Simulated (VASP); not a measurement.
Level of theory: PBEsol GGA, VASP's PBE PAW potentials (set 64) (plane waves; VASP). For the first row: Run with 400 eV cut-off, 10×10×10 Γ-centred mesh, tetrahedra with Blöchl corrections, potentials Na_pv Cd.

```
system                      energy (eV/atom)
--------------------------  ----------------
NaCd3 (space group I4/mmm)           -1.3087
Na (bcc)                             -1.3980
Cd (hcp)                             -1.1996
```

The references are the elements' solids at the same level; no temperature or zero-point terms are added.

Task: What is the formation energy per atom of NaCd₃?

Result: The references average (1×(-1.3980) + 3×(-1.1996))/4 = -1.2492 eV, so the formation energy is -1.3087 − (-1.2492) = -0.060 eV/atom.
